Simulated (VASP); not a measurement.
# GeCN₂: forms and broadenings of the independent-particle spectrum

GeCN₂, R-3m (no. 166), 4 atoms in the cell. PBE, independent-particle dielectric function; PAW potentials Ge_d, N, C (PBE set).

## Input

INCAR.step1:
```
  PREC = Accurate
  ENCUT = 460
  ISMEAR = 0
  SIGMA = 0.02
  EDIFF = 1E-8
  LASPH = True
  KPAR = 4
  LWAVE = False
  LCHARG = False
  LEPSILON = True
```

INCAR.step2, as INCAR.step1 but for:
```
- LWAVE = False
- LEPSILON = True
+ LWAVE = True
+ NBANDS = 62
```

INCAR.step3:
```
  PREC = Accurate
  ENCUT = 460
  ISMEAR = 0
  SIGMA = 0.02
  EDIFF = 1E-7
  LASPH = True
  KPAR = 4
  LWAVE = False
  LCHARG = False
  LOPTICS = True
  NBANDS = 62
  NEDOS = 2000
  CSHIFT = 0.1
  ALGO = None
  NELM = 1
  ISTART = 1
```

INCAR.step4, as INCAR.step3 but for:
```
+ LNABLA = True
```

INCAR.step5, as INCAR.step4 but for:
```
- LNABLA = True
+ LPEAD = True
+ IPEAD = 1
```

INCAR.step6, as INCAR.step5 but for:
```
- IPEAD = 1
+ IPEAD = 2
```

INCAR.step7 changes the same tag again: IPEAD = 4.

INCAR.step8, as INCAR.step7 but for:
```
- CSHIFT = 0.1
- LPEAD = True
- IPEAD = 4
+ CSHIFT = 0.05
```

INCAR.step9, as INCAR.step8 but for:
```
- CSHIFT = 0.05
+ CSHIFT = 0.5
```

INCAR.step10 changes the same tag again: CSHIFT = 0.03.

INCAR.step11, as INCAR.step10 but for:
```
- ISMEAR = 0
- CSHIFT = 0.03
+ ISMEAR = -5
+ CSHIFT = 0.1
```

INCAR.step12, as INCAR.step11 but for:
```
- ISMEAR = -5
- SIGMA = 0.02
+ ISMEAR = 0
+ SIGMA = 0.2
```

INCAR.step13, as INCAR.step12 but for:
```
- SIGMA = 0.2
+ SIGMA = 0.02
+ OMEGAMAX = 12
```

INCAR.step14, as INCAR.step13 but for:
```
- OMEGAMAX = 12
+ OMEGAMAX = 60
```

KPOINTS:
```
k-points
0
Gamma
  6 6 6
```

POSCAR:
```
GeCN2
1.0
    1.7937903697      1.0356453528      4.9219572124
   -1.7937903697      1.0356453528      4.9219572124
    0.0000000000     -2.0712907056      4.9219572124
Ge N C
1 2 1
Direct
    0.0000000000      0.0000000000      0.0000000000
    0.5839044000      0.5839044000      0.5839044000
    0.4160956000      0.4160956000      0.4160956000
    0.5000000000      0.5000000000      0.5000000000
```

Commands (each step's output is kept before the next begins):
```
cat potpaw_PBE.64/Ge_d/POTCAR potpaw_PBE.64/N/POTCAR potpaw_PBE.64/C/POTCAR > POTCAR
cp INCAR.step1 INCAR
mpirun -np 4 vasp_std > vasp.out
rm WAVECAR CHG
cp INCAR.step2 INCAR
mpirun -np 4 vasp_std > vasp.out
cp INCAR.step3 INCAR
mpirun -np 4 vasp_std > vasp.out
cp INCAR.step4 INCAR
mpirun -np 4 vasp_std > vasp.out
cp INCAR.step5 INCAR
mpirun -np 4 vasp_std > vasp.out
cp INCAR.step6 INCAR
mpirun -np 4 vasp_std > vasp.out
cp INCAR.step7 INCAR
mpirun -np 4 vasp_std > vasp.out
cp INCAR.step8 INCAR
mpirun -np 4 vasp_std > vasp.out
cp INCAR.step9 INCAR
mpirun -np 4 vasp_std > vasp.out
cp INCAR.step10 INCAR
mpirun -np 4 vasp_std > vasp.out
cp INCAR.step11 INCAR
mpirun -np 4 vasp_std > vasp.out
cp INCAR.step12 INCAR
mpirun -np 4 vasp_std > vasp.out
cp INCAR.step13 INCAR
mpirun -np 4 vasp_std > vasp.out
cp INCAR.step14 INCAR
mpirun -np 4 vasp_std > vasp.out
```

## Result

- Direct gap on the mesh (eV): 2.04
- Gap on the mesh (eV): 1.04
- Bands: 62

One ground state, settings moved in the last step alone:

| Settings | ε at zero frequency | Mean energy of the absorption, weighted by Im ε (eV) | Time (s) |
|---|---|---|---|
| longitudinal form, CSHIFT 0.1 | 10.29 | 6.50 | 8 |
| transversal form (LNABLA) | 9.95 | 6.48 | 8 |
| finite differences (LPEAD), order 1 | 9.20 | 6.76 | 13 |
| finite differences (LPEAD), order 2 | 9.61 | 6.66 | 18 |
| finite differences (LPEAD), order 4 | 9.74 | 6.63 | 30 |
| CSHIFT 0.5 | 10.06 | 6.71 | 8 |
| tetrahedron method | 9.54 | 6.67 | 8 |
| SIGMA 0.2 | 10.30 | 6.50 | 8 |
| OMEGAMAX 12, which cuts the spectrum short | 9.79 | – | 8 |
| OMEGAMAX 60 | 10.28 | 6.50 | 7 |

The mean energy covers the spectrum up to 20 eV.

On the same mesh, density-functional perturbation theory with local fields gives ε = 9.70.

Limits: The 6×6×6 mesh is coarse for a spectrum: peaks stand apart that a denser mesh merges, and ε at zero frequency comes out too high; ε and the spectrum are means over the tensor's diagonal, which can differ by direction here.

VASP 6.6.1 took 543 s on 4 cores (Intel Xeon Platinum 8488C (Sapphire Rapids)), a shared host.
